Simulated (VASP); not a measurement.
The system is ZnBi2O4.

```
Zn Bi O
1.0
    -2.02726    2.02726    6.30926
     2.02726   -2.02726    6.30926
     2.02726    2.02726   -6.30926
Zn Bi O
1 2 4
Cartesian
  0.0000 0.0000 0.0000
  0.0000 0.0000 4.4291
  0.0000 0.0000 8.1894
  0.0000 2.0273 0.0000
  2.0273 0.0000 0.0000
  0.0000 2.0273 3.1546
  2.0273 0.0000 3.1546
```

The cell was built by a generator and needn't be a form met in nature.

| Property | Result |
| --- | --- |
| Program | VASP 6.6.1 |
| Task | relaxation of cell and atoms |
| Functional | PBE |
| Potentials or basis | VASP PAW PBE potentials, release 64 (Zn, Bi_d, O) |
| Cutoff | 520 eV |
| k mesh | 5 × 5 × 5 |
| Occupations | gaussian, width 0.15 eV |
| Spin | no spin polarisation |

At the start: pressure -2.4 GPa; volume 14.82 Å³/atom.

Task: How do energy, volume and symmetry change on relaxing?

Result: Over 4 steps the energy falls by 3.5 meV/atom and the volume is 14.47 Å³/atom (-2.4 %); space group I4/mmm (No. 139, to 0.05 Å).

The path:
```
step  energy change (eV)  largest force (eV/Å)  pressure (GPa)  volume (Å³)
   1              0.0000                0.0780           -2.36       103.72
   2             -0.0160                0.1734            1.57       100.47
   3             -0.0194                0.2095            0.38       101.43
   4             -0.0244                0.0729            0.09       101.28
```

Final structure:
```
Zn Bi O
1.0
    -2.02091    2.02091    6.19940
     2.02091   -2.02091    6.19940
     2.02091    2.02091   -6.19940
Zn Bi O
1 2 4
Direct
  0.00000 0.00000 0.00000
  0.35203 0.35203 0.00000
  0.64797 0.64797 0.00000
  0.50000 0.00000 0.50000
  0.00000 0.50000 0.50000
  0.75000 0.25000 0.50000
  0.25000 0.75000 0.50000
```

Caveat: the k mesh is coarse (spacing up to 0.44 Å⁻¹), so the values aren't converged.

Cost: the PBE cell relaxation behind this (7 atoms in its input) took 84 s on one MPI rank of Intel Xeon 6975P-C (Granite Rapids). Launch command: `mpirun -np 1 vasp_std > vasp.out`. The host was shared with other jobs.
